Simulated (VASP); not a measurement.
Here is the system:

```
AlAs
1.0
    0.00000     2.83555     2.83555
    2.83555     0.00000     2.83555
    2.83555     2.83555     0.00000
Al As
1 1
Direct
  0.00000   0.00000   0.00000
  0.25000   0.25000   0.25000
```

Method: SCAN meta-GGA with spin-orbit coupling, VASP's PBE PAW potentials (set 64) (plane waves; VASP 6.6.1). Settings: 400 eV cut-off, 7×7×7 Γ-centred mesh, Gaussian smearing of 0.050 eV, potentials Al As.

**Question.** Give the energies of bands 3 to 15 at the high-symmetry points, in eV from the valence-band maximum.

**Answer.** 
| band | Γ | X | U | L | W |
|---|---|---|---|---|---|
| 3 | -0.29 | -5.64 | -5.41 | -5.79 | -5.33 |
| 4 | -0.29 | -5.64 | -5.35 | -5.79 | -5.25 |
| 5 | 0.00 | -2.39 | -3.61 | -1.03 | -3.40 |
| 6 | 0.00 | -2.39 | -3.53 | -1.03 | -3.28 |
| 7 | 0.00 | -2.27 | -1.95 | -0.86 | -2.96 |
| 8 | 0.00 | -2.27 | -1.94 | -0.86 | -2.95 |
| 9 | 2.45 | 1.65 | 2.48 | 2.46 | 4.58 |
| 10 | 2.45 | 1.65 | 2.49 | 2.46 | 4.58 |
| 11 | 4.54 | 2.56 | 5.27 | 4.96 | 6.02 |
| 12 | 4.54 | 2.56 | 5.32 | 4.96 | 6.09 |
| 13 | 4.58 | 10.88 | 8.63 | 4.98 | 6.10 |
| 14 | 4.58 | 10.88 | 8.63 | 4.98 | 6.13 |
| 15 | 4.58 | 11.02 | 8.82 | 8.23 | 6.36 |

The gap is indirect, 1.65 eV, from the valence maximum at Γ to the conduction minimum at X.

The structure comes from a measured AlAs entry (F-43m) of the Crystallography Open Database, whose conditions weren't checked. It was relaxed first.
